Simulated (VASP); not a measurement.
OSZICAR of a VASP run on HgS (relaxed from the zinc blende structure, space group F-43m):

OSZICAR:
```
       N       E                     dE             d eps       ncg     rms          rms(c)
DAV:   1     0.116197287869E+03    0.11620E+03   -0.91064E+03  1920   0.126E+03
DAV:   2    -0.574323411890E+00   -0.11677E+03   -0.11074E+03  2117   0.295E+02
DAV:   3    -0.489383273165E+01   -0.43195E+01   -0.43044E+01  2272   0.591E+01
DAV:   4    -0.492373093631E+01   -0.29898E-01   -0.29893E-01  2052   0.516E+00
DAV:   5    -0.492411089309E+01   -0.37996E-03   -0.37995E-03  2287   0.581E-01    0.198E+01
DAV:   6    -0.445530283457E+01    0.46881E+00   -0.95090E-01  2734   0.165E+01    0.137E+01
DAV:   7    -0.443063661652E+01    0.24666E-01   -0.29570E-01  1942   0.499E+00    0.359E+00
DAV:   8    -0.442419398781E+01    0.64426E-02   -0.44849E-02  2022   0.331E+00    0.424E-01
DAV:   9    -0.442390036075E+01    0.29363E-03   -0.40703E-03  2147   0.920E-01    0.103E-01
DAV:  10    -0.442391406391E+01   -0.13703E-04   -0.11592E-04  2092   0.119E-01    0.411E-02
DAV:  11    -0.442392027635E+01   -0.62124E-05   -0.13112E-05  2087   0.466E-02    0.643E-03
DAV:  12    -0.442392016398E+01    0.11237E-06   -0.21665E-06  1491   0.260E-02
   1 F= 0.66103755E+01 E0= 0.66103305E+01  d E =0.661038E+01
       N       E                     dE             d eps       ncg     rms          rms(c)
DAV:   1    -0.140365358677E+02   -0.96126E+01   -0.22624E+02  2062   0.212E+02    0.422E+01
DAV:   2    -0.138287814930E+01    0.12654E+02   -0.35818E+01  1992   0.895E+01    0.948E+00
DAV:   3    -0.593248253293E+00    0.78963E+00   -0.18698E+00  2137   0.127E+01    0.597E+00
DAV:   4    -0.475225031280E+00    0.11802E+00   -0.15035E-01  1977   0.285E+00    0.421E+00
DAV:   5    -0.454854434010E+00    0.20371E-01   -0.19641E-02  2197   0.176E+00    0.164E+00
DAV:   6    -0.453460084927E+00    0.13943E-02   -0.10244E-02  2082   0.946E-01    0.154E-01
DAV:   7    -0.453444360825E+00    0.15724E-04   -0.56591E-04  2107   0.270E-01    0.121E-01
DAV:   8    -0.453466769888E+00   -0.22409E-04   -0.43929E-05  2247   0.751E-02    0.524E-02
DAV:   9    -0.453467731413E+00   -0.96152E-06   -0.90039E-06  1952   0.310E-02
   2 F= 0.78857784E+01 E0= 0.78857715E+01  d E =0.127540E+01
       N       E                     dE             d eps       ncg     rms          rms(c)
DAV:   1    -0.103645561554E+02   -0.99111E+01   -0.13471E+02  1877   0.169E+02    0.302E+01
DAV:   2    -0.481571335065E+01    0.55488E+01   -0.12944E+01  2022   0.628E+01    0.197E+01
DAV:   3    -0.414624534776E+01    0.66947E+00   -0.10199E+00  2077   0.140E+01    0.171E+01
DAV:   4    -0.387831717374E+01    0.26793E+00   -0.33564E-01  1917   0.615E+00    0.421E+00
DAV:   5    -0.386961114201E+01    0.87060E-02   -0.23942E-02  2137   0.174E+00    0.136E+00
DAV:   6    -0.386895235036E+01    0.65879E-03   -0.38396E-03  1997   0.766E-01    0.585E-01
DAV:   7    -0.386898245032E+01   -0.30100E-04   -0.81763E-04  2217   0.318E-01    0.159E-01
DAV:   8    -0.386898289508E+01   -0.44476E-06   -0.63268E-05  1962   0.735E-02    0.208E-02
DAV:   9    -0.386898352556E+01   -0.63048E-06   -0.28934E-06  2077   0.190E-02
   3 F= 0.64791853E+01 E0= 0.64791380E+01  d E =-.131190E+00
       N       E                     dE             d eps       ncg     rms          rms(c)
DAV:   1    -0.382537101573E+01    0.43612E-01   -0.64844E-02  1887   0.366E+00    0.418E-01
DAV:   2    -0.382231760329E+01    0.30534E-02   -0.67936E-03  2042   0.150E+00    0.247E-01
DAV:   3    -0.382200391170E+01    0.31369E-03   -0.83979E-04  2072   0.368E-01    0.199E-01
DAV:   4    -0.382197484081E+01    0.29071E-04   -0.94027E-05  2007   0.115E-01    0.250E-02
DAV:   5    -0.382197147907E+01    0.33617E-05   -0.21359E-05  2257   0.890E-02    0.150E-02
DAV:   6    -0.382197217368E+01   -0.69461E-06   -0.31788E-06  1699   0.189E-02
   4 F= 0.64782727E+01 E0= 0.64782254E+01  d E =-.132103E+00
       N       E                     dE             d eps       ncg     rms          rms(c)
DAV:   1    -0.380797214034E+01    0.13999E-01   -0.58398E-03  1892   0.110E+00    0.123E-01
DAV:   2    -0.380770145607E+01    0.27068E-03   -0.59881E-04  2047   0.446E-01    0.748E-02
DAV:   3    -0.380767397314E+01    0.27483E-04   -0.73829E-05  2077   0.110E-01    0.605E-02
DAV:   4    -0.380767254365E+01    0.14295E-05   -0.84345E-06  1997   0.339E-02    0.762E-03
DAV:   5    -0.380767251336E+01    0.30297E-07   -0.18813E-06  1346   0.268E-02
   5 F= 0.64782335E+01 E0= 0.64781863E+01  d E =-.132142E+00
```

Problem. Which electronic solver shows in the log?

Solution. It is blocked Davidson (ALGO = Normal, or the opening steps of other solvers). The INCAR had ALGO = Normal.

Problem. Can the final energy be trusted as converged?

Solution. The run converged. It stopped with EDIFF = 1E-6, NELM = 100, NSW = 40 and EDIFFG = -0.02 after 5 ionic steps (PBEsol GGA, plane waves, VASP's PBE PAW potentials (set 64)). Energy and stress use the plane-wave basis of the starting cell.

The structure was generated: HgS was put into the zinc blende type (F-43m), which need not be its known phase. This run relaxes it under an external pressure of 45 GPa. Symmetry was kept, so distortions that lower it aren't found.
